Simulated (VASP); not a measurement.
# Screened Coulomb integrals of an active space by constrained RPA, by functional: molecules with bromine

r2SCAN, constrained RPA for the effective Coulomb interaction, VASP 6.6.1. Room added around the molecule (Å): 9; Cutoff of the response function (eV): 80; k mesh: 1 × 1 × 1. Cutoff, mesh and other numerical settings are chosen for each system.

| System | SMILES | Target states |
|---|---|---|
| BH₂Br | BBr | HOMO and LUMO |
| CH₃Br | CBr | HOMO-1 to LUMO |
| SiHBr | [SiH]Br | HOMO and LUMO |
| ZnBr₂ | [Br][Zn][Br] | HOMO-1 to LUMO |
| AgBr | [Br][Ag] | HOMO-1 to LUMO |

Order these by screened Coulomb integral, mean over all pairs of target states, the largest first.

## Answer

| System | Screened Coulomb integral, mean over all pairs of target states (eV) | Bare Coulomb integral, mean over all pairs (eV) |
|---|---|---|
| CH₃Br | 7.68 | 9.51 |
| BH₂Br | 7.57 | 8.93 |
| SiHBr | 7.07 | 8.50 |
| AgBr | 6.72 | 8.31 |
| ZnBr₂ | 5.96 | 7.06 |

Limits: noted for CH₃Br: bands 6 and 7 have equal energies, and equal levels are mixed arbitrarily, so single integrals with them aren't fixed; noted for ZnBr₂: bands 12 and 13 have equal energies, and equal levels are mixed arbitrarily, so single integrals with them aren't fixed; noted for AgBr: bands 8 and 9 have equal energies, and equal levels are mixed arbitrarily, so single integrals with them aren't fixed.

## Input for AgBr

INCAR.step1:
```
SYSTEM = AgBr
ALGO = Normal ; EDIFF = 1E-7
ENCUT = 350 ; ISMEAR = -1
LASPH = .True. ; LCHARG = .False.
LMIXTAU = .True. ; LWAVE = .True.
METAGGA = R2SCAN ; NELM = 150
PREC = Accurate ; SIGMA = 0.02
```

INCAR.step2, as INCAR.step1 but for:
```
- NELM = 150
+ LOPTICS = .True.
+ NBANDS = 333
+ NELM = 40
+ NELMIN = 12
```

INCAR.step3:
```
SYSTEM = AgBr
ALGO = CRPA ; ENCUT = 350
ENCUTGW = 80 ; ISMEAR = -1
LASPH = .True. ; LCHARG = .False.
LMIXTAU = .True. ; LOCALIZED_BASIS = BLOCH
LWAVE = .False. ; METAGGA = R2SCAN
NBANDS = 336 ; NCRPA_BANDS = 8 9 10
NTARGET_STATES = 8 9 10 ; PREC = Accurate
PRECFOCK = Fast ; SIGMA = 0.02
```

KPOINTS:
```
k-points
0
Gamma
  1 1 1
```

POSCAR:
```
AgBr
1.0
   11.0500000000      0.0000000000      0.0000000000
    0.0000000000      9.7300000000      0.0000000000
    0.0000000000      0.0000000000     10.0300000000
Br Ag
1 1
Direct
    0.5927828100      0.4626618700      0.5515503500
    0.4072171900      0.5373381300      0.4484496500
```

Commands (each step's output is kept before the next begins):
```
cat potpaw_PBE.64/Br_GW/POTCAR potpaw_PBE.64/Ag_GW/POTCAR > POTCAR
cp INCAR.step1 INCAR
mpirun -np 8 vasp_std > vasp.out
cp INCAR.step2 INCAR
mpirun -np 8 vasp_std > vasp.out
cp INCAR.step3 INCAR
mpirun -np 8 vasp_std > vasp.out
```

Time and hardware: 5 timed runs behind this (inputs of 2 to 5 atoms) took 2.2 to 8.3 min of wall time each (median 3.9 min), on 8 MPI ranks of various Intel Xeon processors. The hosts were shared with other jobs.
